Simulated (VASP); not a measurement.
A convergence study with VASP on WSe2 (space group no. 194 when undisturbed): one setting is varied, all else stays as given below, so the limit is that of these other settings. One atom is moved off its site, so that forces are finite.

```yaml
crystal:
  lattice:
    - [1.64820, -2.85477, 0.00000]
    - [1.64820, 2.85477, 0.00000]
    - [0.00000, 0.00000, 13.02480]
  atoms:
    - { symbol: W, position: [0.33333, 0.66667, 0.25384] }
    - { symbol: W, position: [0.66667, 0.33333, 0.75000] }
    - { symbol: Se, position: [0.33333, 0.66667, 0.87900] }
    - { symbol: Se, position: [0.66667, 0.33333, 0.37900] }
    - { symbol: Se, position: [0.66667, 0.33333, 0.12100] }
    - { symbol: Se, position: [0.33333, 0.66667, 0.62100] }
```

All values below come from PBEsol GGA, VASP's PBE PAW potentials (set 64) (plane waves; VASP). The tightest run used: 720 eV cut-off, 9×9×2 Γ-centred mesh, Fermi-Dirac smearing of 0.050 eV, potentials W_sv Se.

Unless said otherwise, spin-orbit coupling is left out, though it shifts the bands of the heavy elements here. Gaps are read on the run's mesh, which can miss a band edge.

**Question.** The settings run are ENCUT = 105; ENCUT = 120; ENCUT = 135; ENCUT = 150; ENCUT = 165; ENCUT = 180; ENCUT = 210; ENCUT = 240; ENCUT = 270; ENCUT = 330; ENCUT = 360; ENCUT = 405; ENCUT = 450; ENCUT = 525; ENCUT = 600; ENCUT = 720. From which on does the energy per atom stay within 0.01 eV/atom of the tightest run?

**Answer.** From ENCUT = 150 on: it is off by 0.0073 there and by no more than 0.01 in any finer run, while ENCUT = 135 is off by 0.0132.
| setting | E (eV/atom) | pressure (GPa) | largest force (eV/Å) | gap on the mesh (eV) | plane waves | difference judged (eV/atom) |
|---|---|---|---|---|---|---|
| ENCUT = 105 | -6.2483 | -210.38 | 1.974 | 0.411 | 306 | 1.5019 |
| ENCUT = 120 | -7.4412 | -112.02 | 1.823 | 1.012 | 375 | 0.3089 |
| ENCUT = 135 | -7.7633 | -60.84 | 1.641 | 1.111 | 453 | 0.0132 |
| ENCUT = 150 | -7.7428 | -33.18 | 1.440 | 1.059 | 525 | 0.0073 |
| ENCUT = 165 | -7.7418 | -18.13 | 1.359 | 1.013 | 612 | 0.0084 |
| ENCUT = 180 | -7.7445 | -10.10 | 1.357 | 1.022 | 700 | 0.0056 |
| ENCUT = 210 | -7.7460 | -3.76 | 1.389 | 1.013 | 864 | 0.0041 |
| ENCUT = 240 | -7.7485 | -2.38 | 1.397 | 1.010 | 1050 | 0.0016 |
| ENCUT = 270 | -7.7491 | -2.19 | 1.397 | 1.010 | 1282 | 0.0010 |
| ENCUT = 330 | -7.7489 | -2.04 | 1.397 | 1.010 | 1716 | 0.0012 |
| ENCUT = 360 | -7.7492 | -1.98 | 1.398 | 1.009 | 1918 | 0.0009 |
| ENCUT = 405 | -7.7497 | -1.92 | 1.398 | 1.009 | 2310 | 0.0004 |
| ENCUT = 450 | -7.7498 | -1.91 | 1.398 | 1.009 | 2685 | 0.0003 |
| ENCUT = 525 | -7.7500 | -1.89 | 1.399 | 1.010 | 3385 | 0.0002 |
| ENCUT = 600 | -7.7501 | -1.88 | 1.399 | 1.010 | 4168 | 0.0001 |
| ENCUT = 720 | -7.7501 | -1.88 | 1.399 | 1.010 | 5398 | 0.0000 |

Left out are rungs that failed or repeat a setting and relaxations that didn't move; long series are thinned to 24 rows.

The structure is a typed WSe2 crystal (space group no. 194). The cell was not relaxed at this level, it is distorted from the ideal structure.
